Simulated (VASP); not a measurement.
A convergence study with VASP on HgS (zinc blende): a few settings are varied, all else stays as given below, so the limit is that of these other settings. The cell's lengths are 1 % over those of the tabulated start and one atom is moved, so it is off equilibrium.

```
CELL_PARAMETERS angstrom
      0.00000     2.95425     2.95425
      2.95425     0.00000     2.95425
      2.95425     2.95425     0.00000
ATOMIC_POSITIONS crystal
  Hg 0.00000 0.00000 0.00000
  S  0.23974 0.26026 0.26026
```

Level of theory: PBE GGA, VASP's PBE PAW potentials (set 64) (plane waves; VASP). The last row used: ADDGRID = .TRUE., 500 eV cut-off, 9×9×9 Γ-centred mesh, Gaussian smearing of 0.050 eV, potentials Hg S.

Unless said otherwise, spin-orbit coupling is left out, though it shifts the bands of the heavy elements here. Gaps are read on the run's mesh, which can miss a band edge.

| setting | E (eV/atom) | pressure (GPa) | gap on the mesh (eV) | plane waves |
|---|---|---|---|---|
| ADDGRID = unset, ENCUT = 200, PREC = Low | -2.2066 | -10.62 | 0.019 | 338 |
| ADDGRID = unset, ENCUT = 200, PREC = Normal | -2.2056 | -10.61 | 0.019 | 338 |
| ADDGRID = .TRUE., ENCUT = 200, PREC = Normal | -2.2056 | [?] | 0.019 | 338 |
| ADDGRID = .TRUE., ENCUT = 200, PREC = Accurate | -2.1979 | -10.76 | 0.020 | 338 |
| ADDGRID = unset, ENCUT = 300, PREC = Low | -2.2630 | 2.24 | 0.017 | 620 |
| ADDGRID = unset, ENCUT = 300, PREC = Normal | -2.2619 | 2.26 | 0.017 | 620 |
| ADDGRID = .TRUE., ENCUT = 300, PREC = Normal | -2.2619 | 2.26 | 0.017 | 620 |
| ADDGRID = .TRUE., ENCUT = 300, PREC = Accurate | -2.2619 | 2.26 | 0.017 | 620 |
| ADDGRID = unset, ENCUT = 400, PREC = Low | [?] | [?] | 0.017 | 954 |
| ADDGRID = unset, ENCUT = 400, PREC = Normal | -2.2649 | 2.71 | 0.017 | 954 |
| ADDGRID = .TRUE., ENCUT = 400, PREC = Normal | -2.2648 | 2.70 | 0.017 | 954 |
| ADDGRID = .TRUE., ENCUT = 400, PREC = Accurate | -2.2649 | 2.70 | 0.017 | 954 |
| ADDGRID = unset, ENCUT = 500, PREC = Low | -2.2650 | 2.72 | 0.017 | 1363 |
| ADDGRID = unset, ENCUT = 500, PREC = Normal | -2.2649 | 2.70 | 0.017 | 1363 |
| ADDGRID = .TRUE., ENCUT = 500, PREC = Normal | -2.2649 | 2.70 | 0.017 | 1363 |
| ADDGRID = .TRUE., ENCUT = 500, PREC = Accurate | -2.2649 | 2.70 | 0.017 | 1363 |

Question: Some entries are withheld; supply them.

Answer: 
- ADDGRID = .TRUE., ENCUT = 200, PREC = Normal, pressure (GPa): -10.60
- ADDGRID = unset, ENCUT = 400, PREC = Low, E (eV/atom): -2.2659
- ADDGRID = unset, ENCUT = 400, PREC = Low, pressure (GPa): 2.68

Left out are rungs that failed or repeat a setting and relaxations that didn't move; long series are thinned to 24 rows.

The compound is HgS in the zinc blende structure, metacinnabar; cinnabar is the stable form. The cell was not relaxed at this level, it is distorted from the ideal structure.
